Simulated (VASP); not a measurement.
# Na3SBr (P4/mmm) in VASP: a series of runs

The runs below take Na3SBr through single point, with LDA.

Program: VASP 6.6.1. These are calculated values, not measurements. Logs are shortened: lines on timing, memory, paths and dates and some standing lists are left out, and cuts for length are marked.

## (1) The cell of the first run

Symmetry: P4/mmm, No. 123, tetragonal system. The conventional cell has a = 5.106 Å, b = 5.106 Å, c = 5.080 Å, α = 90.00°, β = 90.00°, γ = 90.00°. Br (site symmetry 4/mmm) has 12 Na at 3.60 to 3.61 Å as nearest neighbours. Around S (site symmetry 4/mmm) lie 6 Na at 2.54 to 2.55 Å. Na (site symmetry 4/mmm) is surrounded by 2 S at 2.54 Å. Na (site symmetry mmm) is surrounded by 2 S at 2.55 Å.

The cell was built by a generator and needn't be a form met in nature.

## (2) Single point, LDA (strain zz of -0.005)

The input, INCAR:

```
SYSTEM = Na3SBr
PREC = Accurate
ENCUT = 520
EDIFF = 1E-6
ISMEAR = 0
SIGMA = 0.01
LREAL = .False.
LASPH = .True.
NELM = 60
ALGO = Normal
ISIF = 2
LWAVE = .False.
LCHARG = .False.
GGA = CA
NBANDS = 25
```

The input, KPOINTS:

```
regular mesh
0
Gamma
  4 4 4
  0 0 0
```

The input, POSCAR:

```
Na3SBr
1.0
    5.1055962980      0.0000000000      0.0000000000
    0.0000000000      5.1055962980      0.0000000000
    0.0000000000      0.0000000000      5.0800683165
Br S Na
1 1 3
Direct
    0.0000000000      0.0000000000      0.0000000000
    0.5000000000      0.5000000000      0.5000000000
    0.5000000000      0.5000000000      0.0000000000
    0.5000000000      0.0000000000      0.5000000000
    0.0000000000      0.5000000000      0.5000000000
```

Potentials or basis: VASP PAW LDA potentials, release 64 (Br, S, Na_pv).

Launch:

```sh
$ cat potpaw_LDA.64/Br/POTCAR potpaw_LDA.64/S/POTCAR potpaw_LDA.64/Na_pv/POTCAR > POTCAR
$ mpirun -np 1 vasp_std > vasp.out
```

OUTCAR:

```text
SYSTEM = Na3SBr
   PREC = Accurate
   ENCUT = 520
   EDIFF = 1E-6
   ISMEAR = 0
   LREAL = .False.
   LASPH = .True.
   NELM = 60
   ISIF = 2
   GGA = CA

 ion  position               nearest neighbor table
   1  0.000  0.000  0.000-
   2  0.500  0.500  0.500-   3 2.54   3 2.54   5 2.55   4 2.55   4 2.55   5 2.55
   3  0.500  0.500  0.000-   2 2.54   2 2.54
   4  0.500  0.000  0.500-   2 2.55   2 2.55
   5  0.000  0.500  0.500-   2 2.55   2 2.55

  LATTYP: Found a simple tetragonal cell.
 ALAT       =     5.1055962980
 C/A-ratio  =     0.9950000000

  Lattice vectors:

 A1 = (   5.1055962980,   0.0000000000,   0.0000000000)
 A2 = (   0.0000000000,   5.1055962980,   0.0000000000)
 A3 = (   0.0000000000,   0.0000000000,   5.0800683165)

Analysis of symmetry for initial positions (statically):
=====================================================================
 Subroutine PRICEL returns:
 Original cell was already a primitive cell.

 Routine SETGRP: Setting up the symmetry group for a
 simple tetragonal supercell.

 Subroutine GETGRP returns: Found 16 space group operations
 (whereof 16 operations were pure point group operations)
 out of a pool of 16 trial point group operations.

The static configuration has the point symmetry D_4h.

Analysis of symmetry for dynamics (positions and initial velocities):
=====================================================================
 Subroutine PRICEL returns:
 Original cell was already a primitive cell.

 Routine SETGRP: Setting up the symmetry group for a
 simple tetragonal supercell.

 Subroutine GETGRP returns: Found 16 space group operations
 (whereof 16 operations were pure point group operations)
 out of a pool of 16 trial point group operations.

The dynamic configuration has the point symmetry D_4h.

 Subroutine INISYM returns: Found 16 space group operations
 (whereof 16 operations are pure point group operations),
 and found     1 'primitive' translations

----------------------------------------------------------------------------------------

                                     Primitive cell

  volume of cell :     132.4227

  direct lattice vectors                    reciprocal lattice vectors
     5.105596298  0.000000000  0.000000000     0.195863508  0.000000000  0.000000000
     0.000000000  5.105596298  0.000000000     0.000000000  0.195863508  0.000000000
     0.000000000  0.000000000  5.080068317     0.000000000  0.000000000  0.196847746

  length of vectors
     5.105596298  5.105596298  5.080068317     0.195863508  0.195863508  0.196847746

  position of ions in fractional coordinates (direct lattice)
     0.000000000  0.000000000  0.000000000
     0.500000000  0.500000000  0.500000000
     0.500000000  0.500000000  0.000000000
     0.500000000  0.000000000  0.500000000
     0.000000000  0.500000000  0.500000000

  ion indices of the primitive-cell ions
   primitive index   ion index
                 1           1
                 2           2
                 3           3
                 4           4
                 5           5

----------------------------------------------------------------------------------------

 KPOINTS: regular mesh

Automatic generation of k-mesh.
 Grid dimensions read from file:
 generate k-points for:    4    4    4

 Generating k-lattice:

  Cartesian coordinates                     Fractional coordinates (reciprocal lattice)
     0.048965877  0.000000000  0.000000000     0.250000000  0.000000000  0.000000000
     0.000000000  0.048965877  0.000000000     0.000000000  0.250000000  0.000000000
     0.000000000  0.000000000  0.049211937     0.000000000  0.000000000  0.250000000

  Length of vectors
     0.048965877  0.048965877  0.049211937

  Shift w.r.t. Gamma in fractional coordinates (k-lattice)
     0.000000000  0.000000000  0.000000000

 Subroutine IBZKPT returns following result:
 ===========================================

 Found     18 irreducible k-points:

 Following reciprocal coordinates:
            Coordinates               Weight
  0.000000  0.000000  0.000000      1.000000
  0.250000  0.000000  0.000000      4.000000
  0.500000  0.000000  0.000000      2.000000
  0.250000  0.250000  0.000000      4.000000
  0.500000  0.250000  0.000000      4.000000
  0.500000  0.500000  0.000000      1.000000
[... 10 lines left out ...]
  0.500000  0.250000  0.500000      4.000000
  0.500000  0.500000  0.500000      1.000000
   k-points           NKPTS =     18   k-points in BZ     NKDIM =     18   number of bands    NBANDS=     25
   number of dos      NEDOS =    301   number of ions     NIONS =      5
   total plane-waves  NPLWV =  64000
   dimension x,y,z NGX =    40 NGY =   40 NGZ =   40
   dimension x,y,z NGXF=    80 NGYF=   80 NGZF=   80
   ions per type =               1   1   3
   NGX,Y,Z   is equivalent  to a cutoff of  13.02, 13.02, 13.09 a.u.
   NGXF,Y,Z  is equivalent  to a cutoff of  26.05, 26.05, 26.18 a.u.
 SYSTEM =  Na3SBr
   PREC   = accura    normal or accurate (medium, high low for compatibility)
   ISTART =      0    job   : 0-new  1-cont  2-samecut
   ICHARG =      2    charge: 1-file 2-atom 10-const
   ISPIN  =      1    spin polarized calculation?
   LNONCOLLINEAR =      F non collinear calculations
   LSORBIT =      F    spin-orbit coupling
   LASPH  =      T    aspherical Exc in radial PAW
   ENCUT  =  520.0 eV  38.22 Ry    6.18 a.u.   9.49  9.49  9.45*2*pi/ulx,y,z
   NELM   =     60;   NELMIN=  2; NELMDL= -5     # of ELM steps
   EDIFF  = 0.1E-05   stopping-criterion for ELM
   LREAL  =      F    real-space projection
   EDIFFG = 0.1E-04   stopping-criterion for IOM
   NSW    =      0    number of steps for IOM
   IBRION =     -1    ionic relax: 0-MD 1-quasi-New 2-CG
   NFREE  =      0    steps in history (QN), initial steepest desc. (CG)
   ISIF   =      2    stress and relaxation
   ISYM   =      2    0-nonsym 1-usesym 2-fastsym
   POTIM  = 0.5000    time-step for ionic-motion
   TEBEG  =    0.0;   TEEND  =   0.0 temperature during run
   PSTRESS=    0.0 pullay stress
   NELECT =      34.0000    total number of electrons
   NUPDOWN=      -1.0000    fix difference up-down
   EMIN   =  10.00;   EMAX   =-10.00  energy-range for DOS
   EFERMI =   0.00;   METHOD = LEGACY
   ISMEAR =     0;   SIGMA  =   0.01  broadening in eV -4-tet -1-fermi 0-gaus
   EFERMI_NEDOS =   21; number of points for ismear=-14 and -15
   IALGO  =     38    algorithm
   IMIX   =      4    mixing-type and parameters
     AMIX     =   0.40;   BMIX     =  1.00
     AMIX_MAG =   1.60;   BMIX_MAG =  1.00
  volume/ion in A,a.u.               =      26.48       178.73
  Fermi-wavevector in a.u.,A,eV,Ry     =   1.040512  1.966282 14.730546  1.082665
  Thomas-Fermi vector in A             =   2.175091
   LORBIT       =      0    0 simple, 1 ext, 2 COOP (PROOUT), +10 PAW based schemes
   GGA     = CA    functional components
   LHFCALC =     F    Hartree Fock is set to
   AEXX    =    0.0000 exact exchange contribution
   IVDW    =     0    specifies the selected vdW correction
   LEPSILON=     F    determine dielectric tensor
   LRPA    =     F    only Hartree local field effects (RPA)
 non-spin polarized calculation
 Gauss-broadening in eV      SIGMA  =   0.01
  energy-cutoff  :      520.00
  volume of cell :      132.42
 maximum number of plane-waves:      3607
 NGX is ok and might be reduce to    40
   NGX = 19   NGY = 19   NGZ = 19

 number of electron      33.9999990 magnetization

 Free energy of the ion-electron system (eV)
  ---------------------------------------------------
  ext. energy  EPLUGINS =         0.00000000
  ---------------------------------------------------
  free energy    TOTEN  =       -16.94715436 eV

  energy without entropy =      -16.94715436  energy(sigma->0) =      -16.94715436

 E-fermi :  -0.4654     XC(G=0):  -8.0015

 val. band max:       -0.5280002757   @ k =   0.0000   0.0000   0.0000
 cond. band min:       1.8843690289   @ k =   0.0000   0.0000   0.0000
 fundamental gap:      2.4123693046
 Fermi energy:        -0.4653649779

 k-point     1 :       0.0000    0.0000    0.0000
  band No.  band energies     occupation
      1     -22.6100      2.00000
      2     -22.6063      2.00000
      3     -22.6063      2.00000
      4     -22.5990      2.00000
      5     -22.5852      2.00000
      6     -22.5852      2.00000
[... 17 lines left out ...]
     24       8.8690      0.00000
     25       8.8805      0.00000

 k-point     2 :       0.2500    0.0000    0.0000
  band No.  band energies     occupation
      1     -22.6079      2.00000
      2     -22.6045      2.00000
      3     -22.6040      2.00000
      4     -22.6000      2.00000
      5     -22.5862      2.00000
      6     -22.5846      2.00000
[... 17 lines left out ...]
     24       7.9324      0.00000
     25       8.1497      0.00000

 k-point     3 :       0.5000    0.0000    0.0000
  band No.  band energies     occupation
      1     -22.6046      2.00000
      2     -22.6027      2.00000
      3     -22.6021      2.00000
      4     -22.6013      2.00000
      5     -22.5876      2.00000
      6     -22.5836      2.00000
[... 17 lines left out ...]
     24       7.5254      0.00000
     25       7.5454      0.00000

 k-point     4 :       0.2500    0.2500    0.0000
  band No.  band energies     occupation
      1     -22.6109      2.00000
      2     -22.6061      2.00000
      3     -22.6005      2.00000
      4     -22.5957      2.00000
      5     -22.5861      2.00000
      6     -22.5844      2.00000
[... 17 lines left out ...]
     24       7.1797      0.00000
     25       8.9763      0.00000
[... 309 lines left out ...]
 k-point    16 :       0.2500    0.2500    0.5000
  band No.  band energies     occupation
      1     -22.6104      2.00000
      2     -22.6094      2.00000
      3     -22.6066      2.00000
      4     -22.5945      2.00000
      5     -22.5787      2.00000
      6     -22.5782      2.00000
[... 17 lines left out ...]
     24       8.6752      0.00000
     25       9.3436      0.00000

 k-point    17 :       0.5000    0.2500    0.5000
  band No.  band energies     occupation
      1     -22.6127      2.00000
      2     -22.6119      2.00000
      3     -22.6079      2.00000
      4     -22.5907      2.00000
      5     -22.5784      2.00000
      6     -22.5761      2.00000
[... 17 lines left out ...]
     24       9.1845      0.00000
     25       9.7136      0.00000

 k-point    18 :       0.5000    0.5000    0.5000
  band No.  band energies     occupation
      1     -22.6173      2.00000
      2     -22.6118      2.00000
      3     -22.6118      2.00000
      4     -22.5878      2.00000
      5     -22.5862      2.00000
      6     -22.5748      2.00000
[... 17 lines left out ...]
     24       7.9995      0.00000
     25       8.6305      0.00000

------------------------ aborting loop because EDIFF is reached ----------------------------------------

  FORCE on cell =-STRESS in cart. coord.  units (eV):
  Direction    XX          YY          ZZ          XY          YZ          ZX
  --------------------------------------------------------------------------------------
  -------------------------------------------------------------------------------------
  Total       -0.0361776     -0.0361776      0.1903678      0.0000000      0.0000000      0.0000000
  in kB       -0.4377114     -0.4377114      2.3032527      0.0000000      0.0000000      0.0000000
  external PRESSURE =       0.4759433 kB  Pullay stress =       0.0000000 kB

 VOLUME and BASIS-vectors are now :
 -----------------------------------------------------------------------------
  energy-cutoff  :      520.00
  volume of cell :      132.42
      direct lattice vectors                 reciprocal lattice vectors
     5.105596298  0.000000000  0.000000000     0.195863508  0.000000000  0.000000000
     0.000000000  5.105596298  0.000000000     0.000000000  0.195863508  0.000000000
     0.000000000  0.000000000  5.080068317     0.000000000  0.000000000  0.196847746

 POSITION                                       TOTAL-FORCE (eV/Angst)
 -----------------------------------------------------------------------------------
      0.00000      0.00000      0.00000         0.000000      0.000000      0.000000
      2.55280      2.55280      2.54003         0.000000      0.000000      0.000000
      2.55280      2.55280      0.00000         0.000000      0.000000      0.000000
      2.55280      0.00000      2.54003         0.000000      0.000000      0.000000
      0.00000      2.55280      2.54003         0.000000      0.000000      0.000000
 -----------------------------------------------------------------------------------
    total drift:                               -0.000000      0.000000     -0.000000

  FREE ENERGIE OF THE ION-ELECTRON SYSTEM (eV)
  ---------------------------------------------------
  free  energy   TOTEN  =       -16.9471543585 eV

  energy  without entropy=      -16.9471543585  energy(sigma->0) =      -16.94715436
```

It took 30 s on 1 thread of Intel Xeon 6975P-C (Granite Rapids), shared host; peak memory 0.21 GiB.

Results:

- Free energy: -16.9472 eV
- Pressure: 0.0 GPa
- Band gap on the k mesh: 2.41 eV, direct

## (3) Single point, LDA (strain zz of +0.005)

The input, INCAR:

```
SYSTEM = Na3SBr
ALGO     = Normal         ! electronic algorithm
EDIFF    = 1E-6           ! SCF threshold, eV
ENCUT    = 520            ! plane-wave cutoff, eV
ISIF     = 2              ! what is computed and relaxed
ISMEAR   = 0              ! smearing method
LASPH    = .True.         ! aspherical terms in the spheres
LCHARG   = .False.        ! write CHGCAR
LREAL    = .False.        ! projectors in reciprocal space
LWAVE    = .False.        ! write WAVECAR
NBANDS   = 25             ! bands
NELM     = 100            ! most SCF steps
PREC     = Accurate       ! precision mode
SIGMA    = 0.01           ! smearing width, eV
```

The input, KPOINTS:

```
k-points
0
Gamma
  4 4 4
  0 0 0
```

POSCAR, as its differences from that of step 2:

```diff
@@ -4,3 +4,3 @@
     0.0000000000      5.1055962980      0.0000000000
-    0.0000000000      0.0000000000      5.0800683165
+    0.0000000000      0.0000000000      5.1311242795
 Br S Na
```

Potentials or basis: VASP PAW LDA potentials, release 64 (Br, S, Na_pv).

Launch:

```sh
$ cat potpaw_LDA.64/Br/POTCAR potpaw_LDA.64/S/POTCAR potpaw_LDA.64/Na_pv/POTCAR > POTCAR
$ mpirun -np 1 vasp_std > vasp.out
```

Wall time 33 s (1 thread of Intel Xeon 6975P-C (Granite Rapids), shared host); peak memory 0.21 GiB.

The run converged. Its results:

| Property | Result |
| --- | --- |
| Free energy | -16.9467 eV |
| Pressure | -0.2 GPa |
| Band gap on the k mesh | 2.40 eV, direct |

Stress tensor (GPa, compression positive):
```
-0.10  0.00  0.00
 0.00 -0.10  0.00
 0.00  0.00 -0.36
```

Levels at points of the mesh, in eV from the valence-band top:
```csv
k point,band 15,band 16,band 17,band 18,band 19,band 20
"(0.00, 0.00, 0.00)",0.00,0.00,0.00,2.40,5.01,5.05
"(0.50, 0.00, 0.00)",-0.97,-0.24,-0.23,4.72,5.16,6.00
"(0.50, 0.50, 0.00)",-0.24,-0.24,-0.19,4.17,4.87,6.45
"(0.00, 0.00, 0.50)",-0.96,-0.23,-0.23,4.72,5.14,6.01
"(0.50, 0.00, 0.50)",-0.23,-0.23,-0.18,4.18,4.88,6.48
"(0.50, 0.50, 0.50)",-0.82,-0.82,-0.81,6.15,6.18,6.18
```
